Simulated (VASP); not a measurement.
Computed with PBEsol GGA, VASP's PBE PAW potentials (set 64) (plane waves; VASP).

VASP input:

### INCAR
```
SYSTEM  =  PtTe2
PREC  =  Accurate; ENCUT  =  500; LREAL  =  F
LASPH  =  T
EDIFF  =  1E-6; NELM  =  100; ALGO  =  Normal
LMAXMIX  =  6
ISMEAR  =  1; SIGMA  =  0.1
GGA  =  PS
IBRION  =  2; NSW  =  40; ISIF  =  3
EDIFFG  =  -0.02
LWAVE  =  F; LCHARG  =  F
```

KPOINTS:
```
Automatic
0
Gamma
  9 9 6
0 0 0
```

### POSCAR
```
PtTe2
1.0
  2.0217155839  -3.5017137289   0.0000000000
  2.0217155839   3.5017137289   0.0000000000
  0.0000000000   0.0000000000   5.1223671282
Te Pt
2 1
Cart
  2.0217155839   1.1672402441   1.3449482263
  2.0217155839  -1.1672402441   3.7774189019
  2.0217155839   3.5017137289   0.0000000000
```

POTCAR, in this order: Te Pt (PBE.64 set). Program: vasp_std.

The run wrote:

**OSZICAR**
```
       N       E                     dE             d eps       ncg     rms          rms(c)
DAV:   1     0.105786480332E+03    0.10579E+03   -0.92833E+03  1868   0.121E+03
DAV:   2    -0.112999887228E+02   -0.11709E+03   -0.11453E+03  2406   0.216E+02
DAV:   3    -0.156692241604E+02   -0.43692E+01   -0.43297E+01  2294   0.440E+01
DAV:   4    -0.157242372730E+02   -0.55013E-01   -0.55003E-01  2400   0.544E+00
DAV:   5    -0.157251796951E+02   -0.94242E-03   -0.94241E-03  2343   0.610E-01    0.138E+01
DAV:   6    -0.154208179493E+02    0.30436E+00   -0.27662E+00  1895   0.152E+01    0.915E+00
DAV:   7    -0.152990405758E+02    0.12178E+00   -0.67402E-01  1902   0.838E+00    0.391E+00
DAV:   8    -0.152707836571E+02    0.28257E-01   -0.75409E-02  2049   0.227E+00    0.107E+00
DAV:   9    -0.152680330431E+02    0.27506E-02   -0.10312E-02  2084   0.935E-01    0.524E-01
DAV:  10    -0.152679732323E+02    0.59811E-04   -0.14870E-03  2161   0.269E-01    0.905E-02
DAV:  11    -0.152679391955E+02    0.34037E-04   -0.28320E-04  2077   0.140E-01    0.394E-02
DAV:  12    -0.152679412578E+02   -0.20623E-05   -0.14063E-05  2231   0.274E-02    0.364E-02
DAV:  13    -0.152679393469E+02    0.19109E-05   -0.32685E-06  1505   0.142E-02    0.667E-03
DAV:  14    -0.152679388636E+02    0.48325E-06   -0.24054E-06  1158   0.133E-02
   1 F= -.15267939E+02 E0= -.15268068E+02  d E =-.152679E+02
```

File OUTCAR:
```
------------------------ aborting loop because EDIFF is reached ----------------------------------------
  FORCE on cell =-STRESS in cart. coord.  units (eV):
  Direction    XX          YY          ZZ          XY          YZ          ZX
  --------------------------------------------------------------------------------------
  Total        0.0180238      0.0180238      0.0373681      0.0000000      0.0000000      0.0000000
  in kB        0.3981572      0.3981571      0.8254861      0.0000000      0.0000000      0.0000000
  external PRESSURE =       0.5406001 kB  Pullay stress =       0.0000000 kB
  volume of cell :       72.53
      direct lattice vectors                 reciprocal lattice vectors
     2.021715584 -3.501713729  0.000000000     0.247314708 -0.142787229  0.000000000
     2.021715584  3.501713729  0.000000000     0.247314708  0.142787229  0.000000000
     0.000000000  0.000000000  5.122367128     0.000000000  0.000000000  0.195222243
  FREE ENERGIE OF THE ION-ELECTRON SYSTEM (eV)
  ---------------------------------------------------
  free  energy   TOTEN  =       -15.2679388636 eV

  energy  without entropy=      -15.2683247896  energy(sigma->0) =      -15.26806751

 reached required accuracy - stopping structural energy minimisation
```
(Selected blocks of OUTCAR.)

OUTCAR:
```
 val. band max:        8.6455363651   @ k =   0.0000   0.3333   0.1667

 cond. band min:       8.7171930445   @ k =   0.4444   0.1111   0.0000


 Fermi energy:         8.7040906590

 k-point     1 :       0.0000    0.0000    0.0000
  band No.  band energies     occupation
      1      -5.4429      2.00000
      2      -1.8596      2.00000
      3       1.9056      2.00000
      4       2.9466      2.00000
      5       2.9466      2.00000
      6       4.9478      2.00000
      7       4.9478      2.00000
      8       6.0465      2.00000
      9       8.1951      2.00000
     10       8.1951      2.00000
     11       9.5870     -0.00000
     12       9.5870     -0.00000
     13      10.3109     -0.00000
     14      11.1980      0.00000
     15      12.8602      0.00000

 k-point     2 :       0.1111   -0.0000    0.0000
  band No.  band energies     occupation
      1      -5.3090      2.00000
      2      -1.9456      2.00000
      3       2.0601      2.00000
      4       3.0196      2.00000
      5       3.0637      2.00000
      6       4.8281      2.00000
      7       4.8848      2.00000
      8       5.8706      2.00000
      9       7.3479      2.00000
     10       7.7640      2.00000
     11       8.8800     -0.03207
     12       9.9560     -0.00000
     13      10.5737     -0.00000
     14      12.0727      0.00000
     15      13.3702      0.00000

 k-point     3 :       0.2222    0.0000    0.0000
  band No.  band energies     occupation
      1      -4.9233      2.00000
      2      -2.1768      2.00000
      3       2.4934      2.00000
      4       3.2178      2.00000
      5       3.3392      2.00000
      6       4.2697      2.00000
      7       4.7577      2.00000
      8       5.3897      2.00000
      9       6.5320      2.00000
     10       6.9887      2.00000
     11       7.8597      2.00000
     12      10.3897     -0.00000
     13      10.5525     -0.00000
     14      12.5113      0.00000
     15      13.8638      0.00000
...
```

Unless said otherwise, spin-orbit coupling is left out, though it shifts the bands of the heavy elements here.

The compound is PtTe2 in the 1T layered structure. It was relaxed first.
